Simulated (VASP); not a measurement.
Energy against volume of SrSe (rock salt). Computed with PBE GGA, VASP's PBE PAW potentials (set 64) (plane waves; VASP). Run with 520 eV cut-off, 7×7×7 Γ-centred mesh, Gaussian smearing of 0.050 eV, potentials Sr_sv Se.

```json
[
 {"V (Å³/atom)": "30.353", "E (eV/atom)": "-4.63237"},
 {"V (Å³/atom)": "31.292", "E (eV/atom)": "-4.63629"},
 {"V (Å³/atom)": "32.231", "E (eV/atom)": "-4.63296"},
 {"V (Å³/atom)": "33.169", "E (eV/atom)": "-4.62342"}
]
```

Task: Fit these four points and predict the energy of the run at 29.414 Å³/atom.

Result: A cubic in V^(−2/3), the third-order Birch-Murnaghan form, passes through the four points with V0 = 31.31 Å³/atom and B0 = 41 GPa, and gives -4.6200 eV/atom there. The run gave -4.6199 eV/atom, +0.1 meV/atom from the fit; all five points give B0 = 41 GPa.

The compound is SrSe in the rock salt structure. It was relaxed first.
